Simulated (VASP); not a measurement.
Input:

```
BaGaHSi
1.0
    4.25907     0.00000     0.00000
   -2.12954     3.68846     0.00000
    0.00000     0.00000     5.09045
Ba Ga Si H
1 1 1 1
Cartesian
  0.00000   0.00000   5.08405
  2.12954   1.22949   2.73506
  0.00000   2.45898   2.33574
  2.12954   1.22949   4.47358
```

These are PBEsol GGA, VASP's PBE PAW potentials (set 64) (plane waves; VASP) values and carry that method's errors. Numerical set-up: 400 eV cut-off, 7×7×5 Γ-centred mesh, tetrahedra with Blöchl corrections, potentials Ba_sv Ga_d Si H.

Task: Estimate the energy per atom (σ→0).

Result: 
The energy per atom (σ→0) is -4.088 eV/atom.

Only differences to runs with the same potentials and settings are physical.

The structure comes from a computed database's BaGaSiH entry (P3m1); how it stands against other phases isn't given here. It was relaxed first.
